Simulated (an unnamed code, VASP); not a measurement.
# AgOs (Ag-Os-Os-Ag stack, (111) layers): VASP beside the unnamed code, part 2 of 2

One calculation is typed for both programs; each brings its own data sets. How far apart do they land? Of the first pair: The structure shown is the start of the unnamed-code relaxation below; VASP solves that cell, so the two are compared at the walk's first step.

VASP 6.6.1 and the unnamed code.

So far. Step 3 (VASP: single point, PBE, start cell, pair 1): The run ends at a pressure of 4.08 GPa, with forces up to 3.1 eV/Å.

### Step 6. VASP: single point, PBE, relaxed cell, pair 2

Level of this step: PBE; plane waves and PAW (Ag, Os) (VASP).

The same cell, functional, mesh and smearing now go to VASP, with its own data sets.

The input, INCAR:

```
SYSTEM = AgOs
PREC = Accurate
ENCUT = 520
EDIFF = 1E-06
NELM = 120
ISMEAR = 0
SIGMA = 0.1
LREAL = .FALSE.
ALGO = Normal
GGA = PE
NBANDS = 25
LASPH = .TRUE.
LORBIT = 11
LWAVE = .FALSE.
LCHARG = .FALSE.
ISIF = 2
LDIPOL = .TRUE.
IDIPOL = 3
DIPOL = 0.5 0.5 0.238
LVHAR = .TRUE.
GGA_COMPAT = .FALSE.
NELMDL = -8
KPAR = 2
```

The input, POSCAR:

```
AgOs
1.0
    2.7763268867      0.0000000000      0.0000000000
   -1.3881634434      2.4043696131      0.0000000000
    0.0000000000      0.0000000000     37.0736010072
Ag Os
2 2
Direct
    0.0000000000      0.0000000000      0.1438046996
    0.0000000000      0.0000000000      0.3319192528
    0.3333333333      0.6666666667      0.2106978009
    0.6666666667      0.3333333333      0.2650261515
```

The input, KPOINTS:

```
Automatic mesh
0
Gamma
9 9 1
0 0 0
```

The projector-augmented-wave data sets are Ag and Os (PBE family, release 64).

Command:

```
> mpirun -np 2 vasp_std
```

Numbers of over 12 decimals in the logs are rounded to 6 here.

The log of the run:

```text
[... set-up lines as in an earlier step ...]
 entering main loop
       N       E                     dE             d eps       ncg     rms          rms(c)
DAV:   1     0.256243597551E+03    0.25624E+03   -0.15285E+04   616   0.121E+03
DAV:   2    -0.970570575156E+01   -0.26595E+03   -0.25555E+03   790   0.301E+02
DAV:   3    -0.275556489088E+02   -0.17850E+02   -0.17435E+02   774   0.747E+01
DAV:   4    -0.279772901551E+02   -0.42164E+00   -0.40002E+00   750   0.130E+01
[...]
DAV:  24    -0.260450499635E+02   -0.28444E-05   -0.13992E-07   455   0.166E-03    0.477E-04
DAV:  25    -0.260450534247E+02   -0.34611E-05   -0.14543E-07   401   0.226E-03    0.953E-04
DAV:  26    -0.260450541714E+02   -0.74674E-06   -0.17766E-08   324   0.109E-03
   1 F= -.26045054E+02 E0= -.26036075E+02  d E =-.179574E-01
```

Hardware: 2 MPI ranks of Intel Xeon Platinum 8559C (Emerald Rapids), shared host.

Parts of OUTCAR (step 6):

```text
  Total       -0.0734845     -0.0734845     -0.1058567      0.0000000      0.0000000      0.0000000
  in kB       -0.4757401     -0.4757401     -0.6853182      0.0000000      0.0000000      0.0000000
  external PRESSURE =      -0.5455995 kB  Pullay stress =       0.0000000 kB

 POSITION                                       TOTAL-FORCE (eV/Angst)
 -----------------------------------------------------------------------------------
      0.00000      0.00000      5.33136        -0.000000     -0.000000     -0.001783
      0.00000      0.00000     12.30544         0.000000      0.000000      0.001783
     -0.00000      1.60291      7.81133         0.000000     -0.000000      0.038603
      1.38816      0.80146      9.82547        -0.000000      0.000000     -0.038603
 -----------------------------------------------------------------------------------
    total drift:                                0.000000      0.000000     -0.000031

  FREE ENERGIE OF THE ION-ELECTRON SYSTEM (eV)
  ---------------------------------------------------
  free  energy   TOTEN  =       -26.0450541714 eV

  energy  without entropy=      -26.0270968042  energy(sigma->0) =      -26.03607549

[... 1 part as in an earlier step ...]

[... 2 further parts left out ...]
[key lines of the parts left out:]
E-fermi :  -1.2338
```

The run ends at a pressure of -0.05 GPa, with forces up to 0.039 eV/Å.

### Step 7. Differences

What differs besides the data sets and the points named for the pairs above, as far as they apply: the data sets hold 70 valence electrons in the unnamed code (on its PAW soft_1 files) and 38 in VASP. Total energies have different zeros and are not compared.

The largest component of a force difference here is 39 meV/Å. Where the cell holds vacuum, a pressure given here is an average over it and none of the material.

### Step 8. The unnamed code: relaxation, PBE

This run makes the geometry at which the two programs are then compared.

The structure compared here is the end of the unnamed-code relaxation.

The input, input.yaml:

```yaml
crystal:
  lattice:
    - [2.771696802, 0.0, 0.0]
    - [-1.385848401, 2.4003598421, 0.0]
    - [0.0, 0.0, 37.0736010072]
  atoms:
    - { symbol: Ag, position: [0.0, 0.0, 0.1433715533] }
    - { symbol: Os, position: [0.3333333333, 0.6666666667, 0.2106589927] }
    - { symbol: Os, position: [0.6666666667, 0.3333333333, 0.2650649597] }
    - { symbol: Ag, position: [0.0, 0.0, 0.3323523991] }
  periodic: [true, true, false]
kpoints:
  mp_grid: { grid: [12, 12, 1] }
hamiltonian:
  xc: pbe
  pseudopotentials: { kind: paw, paw: { folder: soft_1 } }
scf:
  occupations: { method: methfessel_paxton, width: 0.2 }
output:
  forces: true
  stress: true
  eigenvalues: true
relax:
  adjacent_minimum: "off"
  f_tol: 0.001
  max_steps: 60
  cell: { stress_2d_tol: 0.002 }
```

Command:

```
> dft run input.yaml --threads 4 --pin off --max-ram 12288MiB --backend cpu --events-out ev --progress --plain --runs-dir out
```

The log of the run:

```text
[...]
Crystal: 4 atoms, lattice volume = 246.653 Å³
Basis set: ecut = 420 eV, 4851 PW (Γ), exchange–correlation on 40×40×500 points (8 copies of the dense FFT grid, shifted against one another)
Bands: 42, of which v1, the nominal top of the filled ones, is band 35 counted from 1 (34 counted from 0)
Symmetry: 12 space group operations
[...]
k-points: 19 of 144
[...]
--- Relaxed structure (3 steps of the walk, 2 accepted, 1 SCFs on fresh bases) ---
[...]
cell:  # Å, volume = 246.6399 Å³
    - [2.771622, 0.0, 0]
    - [-1.385811, 2.400295, 0]
    - [0, 0, 37.0736010072]
  atoms:
    - { symbol: Ag, position: [0, 0, 0.143378] }
    - { symbol: Os, position: [0.333333, 0.666667, 0.210662] }
    - { symbol: Os, position: [0.666667, 0.333333, 0.265062] }
    - { symbol: Ag, position: [0, 0, 0.332346] }
[key lines of the parts left out:]
SCF converged after 7 iterations
Free energy (F): -37951.178333 eV
Fermi energy:    -4.624366 eV
P = ½ c Tr σ = -0.0004 N/m
```

Elapsed: 23 s, on 4 threads of Arm Neoverse V1, shared host; peak memory 0.69 GiB.

### Step 9. VASP: single point, PBE, relaxed cell, pair 3

The same cell, functional, mesh and smearing now go to VASP, with its own data sets.

Edit INCAR of step 6 so:

```diff
@@ -5,4 +5,4 @@
 NELM = 120
-ISMEAR = 0
-SIGMA = 0.1
+ISMEAR = 1
+SIGMA = 0.2
 LREAL = .FALSE.
```

The input, POSCAR:

```
AgOs
1.0
    2.7716215145      0.0000000000      0.0000000000
   -1.3858107572      2.4002946412      0.0000000000
    0.0000000000      0.0000000000     37.0736010072
Ag Os
2 2
Direct
    0.0000000000      0.0000000000      0.1433783568
    0.0000000000      0.0000000000      0.3323455956
    0.3333333333      0.6666666667      0.2106618136
    0.6666666667      0.3333333333      0.2650621388
```

The input, KPOINTS:

```
Automatic mesh
0
Gamma
12 12 1
0 0 0
```

Command:

```
> mpirun -np 2 vasp_std
```

The log of the run:

```text
[... set-up lines as in an earlier step ...]
 entering main loop
       N       E                     dE             d eps       ncg     rms          rms(c)
DAV:   1     0.254588366440E+03    0.25459E+03   -0.15315E+04   950   0.121E+03
DAV:   2    -0.930089028293E+01   -0.26389E+03   -0.25131E+03  1235   0.303E+02
DAV:   3    -0.274444926692E+02   -0.18144E+02   -0.16963E+02  1240   0.752E+01
DAV:   4    -0.279755410239E+02   -0.53105E+00   -0.51644E+00  1114   0.135E+01
[...]
DAV:  24    -0.260699440306E+02   -0.26908E-05   -0.81403E-08   664   0.887E-04    0.593E-04
DAV:  25    -0.260699468257E+02   -0.27951E-05   -0.12803E-07   628   0.153E-03    0.438E-04
DAV:  26    -0.260699473500E+02   -0.52423E-06   -0.10925E-08   518   0.921E-04
   1 F= -.26069947E+02 E0= -.26070128E+02  d E =0.541447E-03
```

OUTCAR, selected parts (step 9):

```text
  Total       -0.0672387     -0.0672387     -0.1219420     -0.0000000      0.0000000     -0.0000000
  in kB       -0.4367837     -0.4367837     -0.7921377     -0.0000000      0.0000000     -0.0000000
  external PRESSURE =      -0.5552350 kB  Pullay stress =       0.0000000 kB

 POSITION                                       TOTAL-FORCE (eV/Angst)
 -----------------------------------------------------------------------------------
      0.00000      0.00000      5.31555        -0.000000      0.000000      0.002175
      0.00000      0.00000     12.32125         0.000000     -0.000000     -0.002175
     -0.00000      1.60020      7.80999         0.000000     -0.000000      0.032354
      1.38581      0.80010      9.82681         0.000000      0.000000     -0.032354
 -----------------------------------------------------------------------------------
    total drift:                               -0.000000     -0.000000      0.000129

  FREE ENERGIE OF THE ION-ELECTRON SYSTEM (eV)
  ---------------------------------------------------
  free  energy   TOTEN  =       -26.0699473500 eV

  energy  without entropy=      -26.0704887969  energy(sigma->0) =      -26.07012783

[... 3 further parts left out ...]
[key lines of the parts left out:]
E-fermi :  -1.2002
```

The run ends at a pressure of -0.06 GPa, with forces up to 0.032 eV/Å.

### Step 10. Differences

What differs besides the data sets and the points named for the pairs above, as far as they apply: the data sets hold 70 valence electrons in the unnamed code (on its PAW soft_1 files) and 38 in VASP. Total energies have different zeros and are not compared.

The largest component of a force difference here is 32 meV/Å. Where the cell holds vacuum, a pressure given here is an average over it and none of the material.

### Step 11. What came out

```yaml
r_m_s_force_difference_single_point_pbe_start_cell_pair_1: 0.31 % of the r.m.s. force
r_m_s_force_difference_single_point_pbe_relaxed_cell_pair_2: 16 meV/Å
r_m_s_force_difference_single_point_pbe_relaxed_cell_pair_3: 13 meV/Å
```

**Reading.** The r.m.s. force difference is 16 meV/Å (single point, PBE, relaxed cell, pair 2), beyond the 12 meV/Å picked in this series as the mark of a large difference. The data sets hold unlike numbers of valence electrons (70 in the unnamed code and 38 in VASP), so part of the differences may come from the potentials. What causes the difference of the single point, PBE, relaxed cell, pair 2 pair stays open here. What causes the difference of the single point, PBE, relaxed cell, pair 3 pair stays open here. 2 further pairs of this series are not shown here. How closely two codes agree says nothing of how well the functional describes the real material.

[Lines on the potential files, build, host, timing and source positions are cut from VASP's logs without a mark.]

[Logs are printed without paths, hosts, clocks, repeated set-up lines and the standing remarks that a program may print on its own settings, such as how far it seeks lower states.]

[Hosts, paths, dates, database ids (printed as entryN), source tags and the programs' standing remarks are cut or masked in the printed files.]

[VASP runs that did not converge can be left out without a line of their own.]
